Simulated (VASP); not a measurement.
## How uniaxial stress along [001] changes GaSb (F-43m)

Strain engineering needs slopes: what does uniaxial stress along [001] do to the lattice and the band edges of GaSb?

Main program and level: VASP 6.6.1; PBEsol; plane waves and PAW (Ga_d, Sb), in the first sound run; inputs show where later runs differ.

**1. The starting structure**

Symmetry: F-43m, No. 216, cubic system. The conventional cell has a = 6.096 Å, b = 6.096 Å, c = 6.096 Å, α = 90.00°, β = 90.00°, γ = 90.00°. Nearest to Ga lie 4 Sb at 2.64 Å. Nearest to Sb lie 4 Ga at 2.64 Å. Farther neighbours are not listed.

Structure file:

```xyz
2
Lattice="0.0000 3.0480 3.0480 3.0480 0.0000 3.0480 3.0480 3.0480 0.0000" Properties=species:S:1:pos:R:3 pbc="T T T"
Ga    0.0000    0.0000    0.0000
Sb    1.5240    1.5240    1.5240
```

**2. Relax the crystal, PBEsol**

The series starts from the cell that this level prefers, so that zero strain is near zero stress.

Level: PBEsol; plane waves and PAW (Ga_d, Sb).

Input file INCAR:

```
SYSTEM = GaSb
PREC = Accurate
ENCUT = 450
EDIFF = 1E-07
NELM = 120
ISMEAR = 0
SIGMA = 0.02
LREAL = .FALSE.
ALGO = Normal
GGA = PS
NBANDS = 15
LASPH = .TRUE.
LORBIT = 11
LWAVE = .FALSE.
LCHARG = .FALSE.
KPAR = 16
IBRION = 2
NSW = 40
ISIF = 3
EDIFFG = -0.005
POTIM = 0.4
```

Input file POSCAR:

```
GaSb
1.0
    0.0000000000      3.0480000000      3.0480000000
    3.0480000000      0.0000000000      3.0480000000
    3.0480000000      3.0480000000      0.0000000000
Ga Sb
1 1
Direct
    0.0000000000      0.0000000000      0.0000000000
    0.2500000000      0.2500000000      0.2500000000
```

Input file KPOINTS:

```
Automatic mesh
0
Gamma
9 9 9
0 0 0
```

The projector-augmented-wave data sets are Ga_d and Sb (PBE family, release 64).

The run is started by

```sh
$ mpirun -np 16 vasp_std
```

Log:

```text
[banner, memory and clock lines left out]
running   16 mpi-ranks, on    1 nodes
[...]
|                                                                             |
|           W    W    AA    RRRRR   N    N  II  N    N   GGGG   !!!           |
|           W    W   A  A   R    R  NN   N  II  NN   N  G    G  !!!           |
|           W    W  A    A  R    R  N N  N  II  N N  N  G       !!!           |
|           W WW W  AAAAAA  RRRRR   N  N N  II  N  N N  G  GGG   !            |
|           WW  WW  A    A  R   R   N   NN  II  N   NN  G    G                |
|           W    W  A    A  R    R  N    N  II  N    N   GGGG   !!!           |
|                                                                             |
|     For optimal performance we recommend to set                             |
|       NCORE = 2 up to number-of-cores-per-socket                            |
|     NCORE specifies how many cores store one orbital (NPAR=cpu/NCORE).      |
|     This setting can greatly improve the performance of VASP for DFT.       |
[...]
DAV:  13    -0.815028012925E+01    0.19899E-07   -0.42436E-08   910   0.145E-03
   1 F= -.81502801E+01 E0= -.81502785E+01  d E =-.815028E+01
[...]
N       E                     dE             d eps       ncg     rms          rms(c)
DAV:   1    -0.816106315580E+01   -0.10783E-01   -0.13185E-01  1316   0.603E+00    0.575E-01
DAV:   2    -0.815304126620E+01    0.80219E-02   -0.14385E-02  1295   0.220E+00    0.264E-01
DAV:   3    -0.815105582159E+01    0.19854E-02   -0.21951E-03  1330   0.753E-01    0.596E-02
DAV:   4    -0.815084330781E+01    0.21251E-03   -0.23662E-04  1220   0.204E-01    0.201E-02
DAV:   5    -0.815082408167E+01    0.19226E-04   -0.14867E-05  1317   0.457E-02    0.562E-03
DAV:   6    -0.815082352600E+01    0.55567E-06   -0.22602E-06  1323   0.248E-02    0.246E-03
DAV:   7    -0.815082362889E+01   -0.10289E-06   -0.24118E-07  1134   0.556E-03    0.107E-03
DAV:   8    -0.815082367698E+01   -0.48089E-07   -0.26028E-08   721   0.125E-03
   2 F= -.81508237E+01 E0= -.81508002E+01  d E =-.543548E-03
 trial-energy change:   -0.000544  1 .order   -0.000568   -0.001140    0.000003
 step:   0.9969(harm=  0.9973)  dis= 0.00000  next Energy=    -8.150824 (dE=-0.544E-03)
 reached required accuracy - stopping structural energy minimisation
```

Wall time 8 s (16 MPI ranks of AMD EPYC 9R45, shared host); peak memory 2.8 GiB; 80 s of CPU time.

The logs omit lines about the potential files and the build; timing stands in the text.

Parts of OUTCAR (step 2):

```text
  Total       -0.0003826     -0.0003826     -0.0003826      0.0000000      0.0000000      0.0000000
  in kB       -0.0107371     -0.0107371     -0.0107371      0.0000000      0.0000000      0.0000000
  external PRESSURE =      -0.0107371 kB  Pullay stress =       0.0000000 kB

 POSITION                                       TOTAL-FORCE (eV/Angst)
 -----------------------------------------------------------------------------------
     -0.00000      3.05625      3.05625         0.000000      0.000000      0.000000
      1.52813      1.52813      1.52813        -0.000000     -0.000000     -0.000000
 -----------------------------------------------------------------------------------
    total drift:                                0.000000      0.000000      0.000000

  FREE ENERGIE OF THE ION-ELECTRON SYSTEM (eV)
  ---------------------------------------------------
  free  energy   TOTEN  =        -8.1508236770 eV

  energy  without entropy=       -8.1507766536  energy(sigma->0) =       -8.15080017

 reached required accuracy - stopping structural energy minimisation

[... 3 further parts left out ...]
[key lines of the parts left out:]
E-fermi :   4.7709
```

This run gave:

* energy(sigma→0) of the program: -8.1508 eV
* stress, compression positive: xx, yy, zz 0.00, 0.00, 0.00 GPa
* volume: 57.095 Å³
* ionic steps: 2

**3. Strain across the axis, PBEsol**

One member in full: the axis is strained by 1 %, and the two directions across it are strained alike until their mean stress is under 0.012 GPa or five steps are spent.

Level: PBEsol; plane waves and PAW (Ga_d, Sb); cell typed or built by script.

Edit INCAR of step 2 so:

```diff
@@ -15,7 +15,7 @@
 LCHARG = .FALSE.
-KPAR = 16
-IBRION = 2
-NSW = 40
-ISIF = 3
-EDIFFG = -0.005
-POTIM = 0.4
+KPAR = 4
+IBRION = 1
+NSW = 25
+ISIF = 2
+EDIFFG = -0.004
+POTIM = 0.3
```

Input file POSCAR:

```
GaSb
1.0
    0.0000000000      3.0470838320      3.0868151160
    3.0470838320      0.0000000000      3.0868151160
    3.0470838320      3.0470838320      0.0000000000
Ga Sb
1 1
Direct
    0.0000000000      0.0000000000      0.0000000000
    0.2500000000      0.2500000000      0.2500000000
```

KPOINTS is that of step 2.

The run is started by

```sh
$ mpirun -np 4 vasp_std
```

Log:

```text
[banner, memory and clock lines left out]
running    4 mpi-ranks, on    1 nodes
[...]
[... a notice as in an earlier step ...]

 LDA part: xc-table for (Slater+PW92), standard interpolation
 POSCAR, INCAR and KPOINTS ok, starting setup
[...]
entering main loop
       N       E                     dE             d eps       ncg     rms          rms(c)
DAV:   1     0.776797369349E+02    0.77680E+02   -0.81100E+03  2266   0.136E+03
DAV:   2    -0.222494585865E+01   -0.79905E+02   -0.77051E+02  2628   0.288E+02
DAV:   3    -0.814062298694E+01   -0.59157E+01   -0.59020E+01  2691   0.660E+01
DAV:   4    -0.824723890942E+01   -0.10662E+00   -0.10660E+00  2767   0.100E+01
[...]
DAV:  11    -0.815013536924E+01   -0.94226E-05   -0.12304E-05  2523   0.251E-02    0.386E-03
DAV:  12    -0.815013555430E+01   -0.18506E-06   -0.51032E-07  3034   0.690E-03    0.776E-04
DAV:  13    -0.815013555494E+01   -0.63710E-09   -0.39442E-08  1951   0.138E-03
   1 F= -.81501356E+01 E0= -.81501200E+01  d E =-.815014E+01
 BRION: g(F)=  0.680E-46 g(S)=  0.000E+00
 reached required accuracy - stopping structural energy minimisation
```

It took 13 s on 4 MPI ranks; peak memory 0.69 GiB.

Parts of OUTCAR (step 3):

```text
  Total        0.0018683      0.0018683     -0.2016907      0.0000000      0.0000000      0.0000000
  in kB        0.0522224      0.0522224     -5.6375064      0.0000000      0.0000000      0.0000000
  external PRESSURE =      -1.8443539 kB  Pullay stress =       0.0000000 kB

 POSITION                                       TOTAL-FORCE (eV/Angst)
 -----------------------------------------------------------------------------------
      0.00000      0.00000      0.00000         0.000000      0.000000      0.000000
      1.52354      1.52354      1.54341        -0.000000     -0.000000     -0.000000
 -----------------------------------------------------------------------------------
    total drift:                               -0.000000     -0.000000      0.000000

  FREE ENERGIE OF THE ION-ELECTRON SYSTEM (eV)
  ---------------------------------------------------
  free  energy   TOTEN  =        -8.1501355549 eV

  energy  without entropy=       -8.1501044954  energy(sigma->0) =       -8.15012003

[... 1 part as in an earlier step ...]

[... 3 further parts left out ...]
[key lines of the parts left out:]
E-fermi :   4.7437
```

This run gave:

```
energy(sigma→0) of the program : -8.1501 eV
stress, compression positive   : xx, yy, zz 0.01, 0.01, -0.56 GPa
ionic steps                    : 1
```

**4. Band edges, HSE06**

Short lines in KPOINTS_OPT sample the zone centre along and across the axis, for masses, and the other valleys.

Level: HSE06; plane waves and PAW (Ga_d, Sb); cell typed or built by script.

Input file INCAR:

```
SYSTEM = GaSb
PREC = Accurate
ENCUT = 450
EDIFF = 1E-06
NELM = 100
ISMEAR = 0
SIGMA = 0.02
LREAL = .FALSE.
ALGO = Normal
LHFCALC = .TRUE.
AEXX = 0.25
GGA = PE
HFSCREEN = 0.2
LASPH = .TRUE.
NBANDS = 14
PRECFOCK = Fast
LWAVE = .FALSE.
LCHARG = .FALSE.
KPAR = 4
```

POSCAR is that of step 3.

Input file KPOINTS:

```
Automatic mesh
0
Gamma
4 4 4
0 0 0
```

Input file KPOINTS_OPT:

```
Line mode
6
Line-mode
Reciprocal
  0.00000000   0.00000000   0.00000000
  0.02456409   0.02456409   0.00000000

  0.00000000   0.00000000   0.00000000
  0.00000000  -0.02424792  -0.02424792

  0.31000000   0.31000000   0.00000000
  0.50000000   0.50000000   0.00000000

  0.00000000   0.31000000   0.31000000
  0.00000000   0.50000000   0.50000000

  0.45000000   0.45000000   0.45000000
  0.50000000   0.50000000   0.50000000

  0.45000000   0.00000000   0.00000000
  0.50000000   0.00000000   0.00000000

  0.42500000   0.42500000   0.00000000
  0.42500000   0.44924792   0.02424792

  0.50000000   0.50000000   0.50000000
  0.48285413   0.51714587   0.50000000
```

The run is started by

```sh
$ mpirun -np 4 vasp_std
```

Log:

```text
[banner, memory and clock lines left out]
running    4 mpi-ranks, on    1 nodes
[...]
LDA part: xc-table for (Slater+PW92), standard interpolation
 found WAVECAR, reading the header
 POSCAR, INCAR and KPOINTS ok, starting setup
[...]
reading WAVECAR
 the WAVECAR file was read successfully
 initial charge from wavefunction
 entering main loop
       N       E                     dE             d eps       ncg     rms          rms(c)
DAV:   1    -0.880569776793E+01   -0.88057E+01   -0.24961E+00   506   0.189E+01    0.184E+01
DAV:   2    -0.881293758643E+01   -0.72398E-02   -0.81482E-02   550   0.380E+00    0.124E+01
DAV:   3    -0.880955288887E+01    0.33847E-02   -0.75565E-03   486   0.142E+00    0.753E+00
DAV:   4    -0.880860864108E+01    0.94425E-03   -0.96187E-04   442   0.381E-01    0.450E+00
DAV:   5    -0.880835092572E+01    0.25772E-03   -0.25724E-04   430   0.127E-01    0.268E+00
DAV:   6    -0.880828601994E+01    0.64906E-04   -0.57017E-05   466   0.621E-02    0.160E+00
DAV:   7    -0.880826794294E+01    0.18077E-04   -0.11539E-05   448   0.310E-02    0.949E-01
DAV:   8    -0.880826390432E+01    0.40386E-05   -0.35002E-06   424   0.156E-02    0.563E-01
DAV:   9    -0.880826456182E+01   -0.65749E-06   -0.13922E-06   412   0.819E-03
   1 F= -.88082646E+01 E0= -.88082646E+01  d E =-.661899E-36
 Start KPOINTS_OPT (optional k-point list driver)
k-point batch [1-13\48]
       N       E                     dE             ncg
DAV:   1    -0.167993589223E+03   -0.10541E+04      364
DAV:   2    -0.147854835422E+04   -0.13106E+04      376
DAV:   3    -0.159071396840E+04   -0.11217E+03      448
DAV:   4    -0.159652432755E+04   -0.58104E+01      376
DAV:   5    -0.159662468717E+04   -0.10036E+00      470
DAV:   6    -0.159662824054E+04   -0.35534E-02      440
DAV:   7    -0.159662830718E+04   -0.66642E-04      476
DAV:   8    -0.159662830820E+04   -0.10172E-05      290
DAV:   9    -0.159662830829E+04   -0.91679E-07      212
[...]
k-point batch [40-48\48]
       N       E                     dE             ncg
DAV:   1     0.169227988745E+04   -0.48771E+04      252
DAV:   2     0.782451790740E+03   -0.90983E+03      258
DAV:   3     0.716249978066E+03   -0.66202E+02      294
DAV:   4     0.714701881824E+03   -0.15481E+01      342
DAV:   5     0.714663053902E+03   -0.38828E-01      396
DAV:   6     0.714661721436E+03   -0.13325E-02      386
DAV:   7     0.714661706165E+03   -0.15271E-04      362
DAV:   8     0.714661705896E+03   -0.26896E-06      264
```

Elapsed: 5.8 min, on 4 MPI ranks; peak memory 1 GiB; 15 min of CPU time.

From OUTCAR (step 4):

```text
  LATTYP: Found a body centered tetragonal cell.
 ALAT       =     4.3092272809
 C/A-ratio  =     1.4326536591

 Subroutine GETGRP returns: Found  8 space group operations
 (whereof  8 operations were pure point group operations)

The static configuration has the point symmetry D_2d.

 Found     13 irreducible k-points:

   k-points           NKPTS =     13   k-points in BZ     NKDIM =     64   number of bands    NBANDS=     14

   dimension x,y,z NGX =    30 NGY =   30 NGZ =   30
   dimension x,y,z NGXF=    60 NGYF=   60 NGZF=   60

   ENCUT  =  450.0 eV  33.07 Ry    5.75 a.u.   7.50  7.50  7.45*2*pi/ulx,y,z

   NELECT =      18.0000    total number of electrons

  exchange ACFDT corr.  =         0.00000000  see jH, gK, PRB 81, 115126

 E-fermi :   4.6563

 k-point     1 :       0.0000    0.0000    0.0000
  band No.  band energies     occupation
    ...
      5     -13.1650      2.00000
      6      -8.0704      2.00000
      7       4.4013      2.00000
      8       4.4827      2.00000
      9       4.4827      2.00000
     10       5.3622      0.00000
     11       7.9547      0.00000
     12       7.9547      0.00000
     13       7.9946      0.00000
     14      11.1713      0.00000

 k-point     2 :       0.2500   -0.0000    0.0000
  band No.  band energies     occupation
    ...
      5     -13.1653      2.00000
      6      -7.3942      2.00000
      7       0.2225      2.00000
      8       3.6755      2.00000
      9       3.7593      2.00000
     10       6.0044      0.00000
     11       8.8669      0.00000
     12       8.8869      0.00000
     13      10.5835      0.00000
     14      12.5657      0.00000

 POSITION                                       TOTAL-FORCE (eV/Angst)
 -----------------------------------------------------------------------------------
      0.00000      0.00000      0.00000        -0.000000     -0.000000      0.000000
      1.52354      1.52354      1.54341         0.000000      0.000000      0.000000
 -----------------------------------------------------------------------------------
    total drift:                                0.000004      0.000003     -0.000031

  FREE ENERGIE OF THE ION-ELECTRON SYSTEM (eV)
  ---------------------------------------------------
  free  energy   TOTEN  =        -8.8082645618 eV

  energy  without entropy=       -8.8082645618  energy(sigma->0) =       -8.80826456

[... 1 part as in an earlier step ...]

[... 7 further parts left out ...]
```

Read from the output:

| Quantity | Value |
| --- | --- |
| energy(sigma→0) of the program | -8.8083 eV |

**5. The whole series**

Hybrid runs start from orbitals of a short PBEsol run, not shown.

The other members went through these steps as far as the tables show, with the same cutoff and, step by step, the same mesh; 29 runs are not shown. The session took 3.5 core hours (wall time by ranks) on a shared machine.

| strain along the axis (%) | strain across the axis (%) | stress along the axis, tension positive (GPa) | energy above the unstrained row (meV/atom) |
| --- | --- | --- | --- |
| -2.000 | 0.675 | -1.099 | 2.040 |
| -1.500 | 0.515 | -0.819 | 1.146 |
| -1.000 | 0.339 | -0.544 | 0.517 |
| -0.500 | 0.150 | -0.276 | 0.139 |
| 0 | 0.000 | 0.002 | 0.000 |
| 0.500 | -0.150 | 0.269 | 0.093 |
| 1.000 | -0.300 | 0.564 | 0.439 |
| 1.500 | -0.450 | 0.866 | 1.049 |
| 2.000 | -0.600 | 1.171 | 1.933 |

Slopes at zero strain, from cubics through all rows: strain ratio -0.317, stress over strain 55 GPa.

Band edges at HSE06, counted from the valence-band top at Γ, with one row partly withheld:

| strain along the axis (%) | gap (eV) | conduction band at Γ (eV) | Δ or X valley along z (eV) | Δ or X valley along x (eV) | L valley along [111] (eV) | L valley along [-111] (eV) | second valence level below the top (eV) | third valence level below the top (eV) |
| --- | --- | --- | --- | --- | --- | --- | --- | --- |
| -2.000 | 0.883 | 0.883 | 1.210 | 1.445 | 1.025 | 1.025 | 0.161 | 0.161 |
| -1.500 | 0.896 | 0.896 | 1.277 | 1.453 | 1.051 | 1.051 | 0.122 | 0.122 |
| -1.000 | 0.912 | 0.912 | 1.345 | 1.462 | 1.077 | 1.077 | 0.082 | 0.082 |
| -0.500 | 0.930 | 0.930 | 1.414 | 1.471 | 1.104 | 1.104 | 0.040 | 0.040 |
| 0 | 0.940 | 0.940 | 1.481 | 1.481 | 1.126 | 1.126 | 0.000 | 0.000 |
| 0.500 | ? | ? | 1.507 | 1.452 | 1.106 | 1.106 | 0.000 | 0.041 |
| 1.000 | 0.879 | 0.879 | 1.533 | 1.422 | 1.086 | 1.086 | 0.000 | 0.081 |
| 1.500 | 0.848 | 0.848 | 1.559 | 1.392 | 1.063 | 1.063 | 0.000 | 0.123 |
| 2.000 | 0.815 | 0.815 | 1.584 | 1.363 | 1.040 | 1.040 | 0.000 | 0.165 |

Conduction masses, in electron masses:

| strain along the axis (%) | conduction mass at Γ, along the axis | conduction mass at Γ, across it | L [111] mass, longitudinal | L [111] mass, transverse along [1-10] |
| --- | --- | --- | --- | --- |
| -2.000 | 0.043 | 0.047 | 1.580 | 0.090 |
| -1.500 | 0.044 | 0.046 | 1.559 | 0.091 |
| -1.000 | 0.044 | 0.046 | 1.580 | 0.092 |
| -0.500 | 0.044 | 0.045 | 1.595 | 0.093 |
| 0 | 0.044 | 0.044 | 1.602 | 0.093 |
| 0.500 | 0.044 | 0.043 | 1.565 | 0.094 |
| 1.000 | 0.044 | 0.042 | 1.563 | 0.095 |
| 1.500 | 0.044 | 0.041 | 1.569 | 0.096 |
| 2.000 | 0.044 | 0.040 | 1.580 | 0.097 |

**6. A fit to the known rows**

The quantity to fit is the conduction level at Γ above the mean of the three top valence levels at HSE06: 0.991, 0.977, 0.966, 0.957, 0.940, 0.906, 0.889, 0.870 eV in the rows shown.

Fitting a parabola to the 8 known rows (e: strain in %) gives E = − 0.002590 e² − 0.03000 e + 0.9399 in eV; the residuals are 0.0013 eV r.m.s.

For the withheld row, e = 0.5, the fit gives 0.9242 eV.

**7. Checking the prediction**

The calculation gives 0.9235 eV, so the prediction is 0.0007 eV too high, within twice the residual of the fit.

**8. Summary of results**

| Property | Result |
| --- | --- |
| Poisson ratio | 0.317 |
| Young's modulus along the axis | 55 GPa |
| gap of the unstrained cell, HSE06 | 0.94 eV |
| slope at zero strain of the conduction level at Γ above the mean of the three top valence levels, HSE06 | -30 meV per % |
| error of the predicted row | 0.7 meV |
| valence shear potential \|b\|, HSE06 | 2.06 eV |

As a check, the curvature of the energy gives 54 GPa for the same modulus (energy per volume = E/2 × strain²), 3 % from the slope of the stress. At HSE06 the lowest conduction valley is Γ throughout, and the gap runs between 0.82 and 0.94 eV. Without spin-orbit coupling the three valence levels split by 3|b| times the difference of the strains; the rows within 1 % give |b| = 2.06 eV. The gap at PBEsol is under 0.05 eV in some or all rows and is left out; the elastic columns come from such cells and can be uneven. Hole masses are left out throughout, since the top bands are degenerate or cross in many series; of conduction masses, those of the Γ, L and (for Si and Ge under (001) strain) Δ valleys are kept where they change by under an eighth between rows. HSE06 ran on a coarser mesh than the semilocal levels. Spin-orbit coupling is left out at HSE06, so the valence splittings there lack it. Δ or X levels are the lowest on their line, refined by a parabola unless they lie at X; the gap is read from all points sampled and can differ from the lowest valley by some meV, or by tens of meV where strain moves the valence top off Γ. Temperature, zero-point motion and excitons are left out.

[Lines on the potential files, build, host, timing and source positions are cut from VASP's logs without a mark.]

[Logs are printed without paths, hosts, clocks, repeated set-up lines and the standing remarks that a program may print on its own settings, such as how far it seeks lower states.]

[Hosts, paths, dates, database ids (printed as entryN), source tags and the programs' standing remarks are cut or masked in the printed files.]

[In band tables of VASP the shares of atoms and orbitals are scaled to a sum of 1 inside the atoms' spheres.]
